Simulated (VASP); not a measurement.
# From one sheet to two: 1T-CdCl2 monolayer, part 7 of 9

What are the lattice, gap and band positions of 1T-CdCl2 monolayer, and what does a second sheet change?

VASP 6.6.1, plane waves and PAW; the level of theory is named at each step.

So far, gap on the k-mesh (eV): step 2 (relaxing the monolayer) 4.67; step 3 (a second relaxation) 4.66; step 5 (the slab in a field, field -0.1) 4.66; step 8 (a rigid stacking) 4.42.

## (11) A rigid stacking

Level of this step: r2SCAN with rVV10; plane waves and PAW (Cd, Cl) (VASP).

Contents of INCAR:

```
SYSTEM = CdCl2
PREC = Normal
ENCUT = 360
EDIFF = 1E-05
NELM = 120
ISMEAR = 0
SIGMA = 0.03
LREAL = .FALSE.
ALGO = Normal
METAGGA = R2SCAN
LUSE_VDW = .TRUE.
IVDW_NL = 2
BPARAM = 11.95
CPARAM = 0.0093
LASPH = .TRUE.
NBANDS = 32
LORBIT = 11
LWAVE = .FALSE.
LCHARG = .FALSE.
KPAR = 4
IDIPOL = 3
LDIPOL = .TRUE.
DIPOL = 0.5 0.5 0.5
```

Contents of POSCAR:

```
CdCl2
1.0
    3.8125376227      0.0000000000      0.0000000000
   -1.9062688113      3.3017544342      0.0000000000
    0.0000000000      0.0000000000     25.9339943376
Cd Cl
2 4
Direct
    0.0000000000      0.0000000000      0.3839940100
    0.0000000000      0.0000000000      0.6160059900
    0.3333333300      0.6666666700      0.3277551400
    0.6666666700      0.3333333300      0.4402328900
    0.6666666700      0.3333333300      0.5597671100
    0.3333333300      0.6666666700      0.6722448600
```

Contents of KPOINTS:

```
Automatic mesh
0
Gamma
9 9 1
0 0 0
```

Potentials, in the order of the species: Cd and Cl (PBE family, release 64).

Run with:

```sh
$ mpirun -np 4 vasp_std
```

The program printed:

```text
[... set-up lines as in an earlier step ...]
 entering main loop
       N       E                     dE             d eps       ncg     rms          rms(c)
Total rVV10 correction in eV:      1.6872972    58.4703761
Total rVV10 correction in eV:      1.6872972    58.4703761
Total rVV10 correction in eV:      1.6872972    58.4703761
Total rVV10 correction in eV:      1.6872972    58.4703761
DAV:   1     0.328656983664E+03    0.32866E+03   -0.18531E+04   792   0.997E+02
DAV:   2    -0.408631894111E+02   -0.36952E+03   -0.36146E+03  1016   0.278E+02
DAV:   3    -0.843417759033E+02   -0.43479E+02   -0.43273E+02   840   0.970E+01
DAV:   4    -0.852228195986E+02   -0.88104E+00   -0.87877E+00   944   0.153E+01
DAV:   5    -0.852421955832E+02   -0.19376E-01   -0.19373E-01   888   0.228E+00    0.113E+01
Total rVV10 correction in eV:      1.7070739    58.4730940
Total rVV10 correction in eV:      1.7070739    58.4730940
Total rVV10 correction in eV:      1.7070739    58.4730940
Total rVV10 correction in eV:      1.7070739    58.4730940
[...]
Total rVV10 correction in eV:      1.7391252    58.4709303
DAV:  19    -0.705109316716E+02   -0.64558E-04   -0.10610E-05   664   0.362E-02    0.281E-02
Total rVV10 correction in eV:      1.7391763    58.4708368
Total rVV10 correction in eV:      1.7391763    58.4708368
Total rVV10 correction in eV:      1.7391763    58.4708368
Total rVV10 correction in eV:      1.7391763    58.4708368
DAV:  20    -0.705109419325E+02   -0.10261E-04   -0.23903E-06   600   0.160E-02    0.118E-02
Total rVV10 correction in eV:      1.7391926    58.4707024
Total rVV10 correction in eV:      1.7391926    58.4707024
Total rVV10 correction in eV:      1.7391926    58.4707024
Total rVV10 correction in eV:      1.7391926    58.4707024
DAV:  21    -0.705109422881E+02   -0.35562E-06   -0.45564E-06   608   0.150E-02
Total rVV10 correction in eV:      1.7392209    58.4706375
Total rVV10 correction in eV:      1.7392209    58.4706375
Total rVV10 correction in eV:      1.7392209    58.4706375
Total rVV10 correction in eV:      1.7392209    58.4706375
Total rVV10 correction in eV:      1.7392260    58.4706771
Total rVV10 correction in eV:      1.7392260    58.4706771
Total rVV10 correction in eV:      1.7392260    58.4706771
Total rVV10 correction in eV:      1.7392260    58.4706771
   1 F= -.70510942E+02 E0= -.70510942E+02  d E =-.106350E-20
```

The job ended after 84 s (4 MPI ranks of Intel Xeon 6975P-C (Granite Rapids), shared host; peak memory 1.5 GiB; 5.5 min of CPU time).

From OUTCAR (step 11):

```text
  Total       -0.0906913     -0.0906913      1.0649185     -0.0000000     -0.0000000      0.0000000
  in kB       -0.4450900     -0.4450900      5.2263519     -0.0000000     -0.0000000      0.0000000
  external PRESSURE =       1.4453906 kB  Pullay stress =       0.0000000 kB

 POSITION                                       TOTAL-FORCE (eV/Angst)
 -----------------------------------------------------------------------------------
      0.00000      0.00000      9.95850        -0.000000      0.000000     -0.025424
      0.00000      0.00000     15.97550        -0.000000      0.000000      0.025424
     -0.00000      2.20117      8.50000        -0.000000      0.000000      0.004628
      1.90627      1.10058     11.41700         0.000000     -0.000000     -0.383766
      1.90627      1.10058     14.51700         0.000000     -0.000000      0.383766
     -0.00000      2.20117     17.43399         0.000000      0.000000     -0.004628
 -----------------------------------------------------------------------------------
    total drift:                               -0.000034      0.000020      0.000000

  FREE ENERGIE OF THE ION-ELECTRON SYSTEM (eV)
  ---------------------------------------------------
  free  energy   TOTEN  =       -70.5109422881 eV

  energy  without entropy=      -70.5109422881  energy(sigma->0) =      -70.51094229

[... 2 parts as in an earlier step ...]

[... 1 further part left out ...]
[key lines of the parts left out:]
E-fermi :  -4.4912
```

Energy at zero smearing: -70.51094 eV.

## (12) A rigid stacking

INCAR is that of step 11.

Contents of POSCAR:

```
CdCl2
1.0
    3.8125376227      0.0000000000      0.0000000000
   -1.9062688113      3.3017544342      0.0000000000
    0.0000000000      0.0000000000     25.9339943376
Cd Cl
2 4
Direct
    0.0000000000      0.0000000000      0.3839940100
    0.3333333300      0.6666666700      0.6160059900
    0.3333333300      0.6666666700      0.3277551400
    0.6666666700      0.3333333300      0.4402328900
    0.0000000000      1.0000000000      0.5597671100
    0.6666666700      0.3333333300      0.6722448600
```

KPOINTS is that of step 11.

Run with:

```sh
$ mpirun -np 4 vasp_std
```

The program printed:

```text
[... set-up lines as in an earlier step ...]
 entering main loop
       N       E                     dE             d eps       ncg     rms          rms(c)
Total rVV10 correction in eV:      1.6862132    58.4703254
Total rVV10 correction in eV:      1.6862132    58.4703254
Total rVV10 correction in eV:      1.6862132    58.4703254
Total rVV10 correction in eV:      1.6862132    58.4703254
DAV:   1     0.324717042929E+03    0.32472E+03   -0.18577E+04   776   0.997E+02
DAV:   2    -0.419370126005E+02   -0.36665E+03   -0.35853E+03  1032   0.278E+02
DAV:   3    -0.844385643756E+02   -0.42502E+02   -0.42298E+02   832   0.953E+01
DAV:   4    -0.853031766360E+02   -0.86461E+00   -0.86248E+00   952   0.151E+01
DAV:   5    -0.853221161532E+02   -0.18940E-01   -0.18937E-01   904   0.226E+00    0.111E+01
Total rVV10 correction in eV:      1.7052864    58.4730533
Total rVV10 correction in eV:      1.7052864    58.4730533
Total rVV10 correction in eV:      1.7052864    58.4730533
Total rVV10 correction in eV:      1.7052864    58.4730533
[...]
Total rVV10 correction in eV:      1.7367611    58.4712477
DAV:  17    -0.706474778273E+02   -0.33363E-05   -0.22259E-04   928   0.122E-01    0.381E-02
Total rVV10 correction in eV:      1.7366580    58.4711309
Total rVV10 correction in eV:      1.7366580    58.4711309
Total rVV10 correction in eV:      1.7366580    58.4711309
Total rVV10 correction in eV:      1.7366580    58.4711309
DAV:  18    -0.706474992856E+02   -0.21458E-04   -0.21863E-05   632   0.515E-02    0.292E-02
Total rVV10 correction in eV:      1.7366735    58.4710254
Total rVV10 correction in eV:      1.7366735    58.4710254
Total rVV10 correction in eV:      1.7366735    58.4710254
Total rVV10 correction in eV:      1.7366735    58.4710254
DAV:  19    -0.706475044010E+02   -0.51154E-05   -0.50071E-06   584   0.156E-02
Total rVV10 correction in eV:      1.7366695    58.4706568
Total rVV10 correction in eV:      1.7366695    58.4706568
Total rVV10 correction in eV:      1.7366695    58.4706568
Total rVV10 correction in eV:      1.7366695    58.4706568
Total rVV10 correction in eV:      1.7365827    58.4708571
Total rVV10 correction in eV:      1.7365827    58.4708571
Total rVV10 correction in eV:      1.7365827    58.4708571
Total rVV10 correction in eV:      1.7365827    58.4708571
   1 F= -.70647504E+02 E0= -.70647504E+02  d E =-.453275E-12
```

Wall time 82 s (4 MPI ranks); peak memory 1.5 GiB; 5.4 min of CPU time.

From OUTCAR (step 12):

```text
  Total       -0.0309162     -0.0309162     -0.5144666     -0.0000000      0.0000000      0.0000000
  in kB       -0.1517287     -0.1517287     -2.5248723     -0.0000000      0.0000000      0.0000000
  external PRESSURE =      -0.9427766 kB  Pullay stress =       0.0000000 kB

 POSITION                                       TOTAL-FORCE (eV/Angst)
 -----------------------------------------------------------------------------------
      0.00000      0.00000      9.95850        -0.000000      0.000000      0.016762
     -0.00000      2.20117     15.97550        -0.000000      0.000000     -0.015650
     -0.00000      2.20117      8.50000        -0.000000      0.000000      0.009430
      1.90627      1.10058     11.41700         0.000000      0.000000      0.020221
      0.00000      0.00000     14.51700        -0.000000     -0.000000     -0.022927
      1.90627      1.10058     17.43399        -0.000000     -0.000000     -0.007836
 -----------------------------------------------------------------------------------
    total drift:                               -0.000031      0.000023      0.002684

  FREE ENERGIE OF THE ION-ELECTRON SYSTEM (eV)
  ---------------------------------------------------
  free  energy   TOTEN  =       -70.6475044010 eV

  energy  without entropy=      -70.6475044010  energy(sigma->0) =      -70.64750440

[... 2 parts as in an earlier step ...]

[... 1 further part left out ...]
[key lines of the parts left out:]
E-fermi :  -4.7228
```

Energy at zero smearing: -70.64750 eV.

[end of part 7 of 9]

[Lines on the potential files, build, host, timing and source positions are cut from VASP's logs without a mark.]

[Logs are printed without paths, hosts, clocks, repeated set-up lines and the standing remarks that a program may print on its own settings, such as how far it seeks lower states.]

[Hosts, paths, dates, database ids (printed as entryN), source tags and the programs' standing remarks are cut or masked in the printed files.]

[Runs that stopped without an error message from VASP are left out.]

[In band tables of VASP the shares of atoms and orbitals are scaled to a sum of 1 inside the atoms' spheres.]
